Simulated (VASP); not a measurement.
Input:

```
CsSnI3
1.0
    6.02535     0.00000     0.00000
    0.00000     6.02535     0.00000
    0.00000     0.00000     6.02535
Cs Sn I
1 1 3
Direct
  0.00000   0.00000   0.00000
  0.50000   0.50000   0.50000
  0.50000   0.00000   0.50000
  0.00000   0.50000   0.50000
  0.50000   0.50000   0.00000
```

Method: LDA (Ceperley-Alder, Perdew-Zunger), VASP's LDA PAW potentials (set 64) (plane waves; VASP). Numerical set-up: 520 eV cut-off, 4×4×4 Γ-centred mesh, tetrahedra with Blöchl corrections, potentials Cs_sv Sn_d I.

The cores are frozen, which limits the accuracy of field gradients.

Task: Give the principal components of the electric field gradient (V/Å²) and the asymmetry η at each nucleus.

Result: 
```csv
atom,Vxx,Vyy,Vzz,η
Cs1,0.0,0.0,0.0,-
Sn2,0.0,0.0,0.0,-
I3,-178.0,-178.0,355.9,0.00
I4,-178.0,-178.0,355.9,0.00
I5,-178.0,-178.0,355.9,0.00
```

The compound is CsSnI3 in the cubic perovskite structure, the ideal cubic form; the compound distorts at low or room temperature. It was relaxed first, which changed the volume by -9 %.
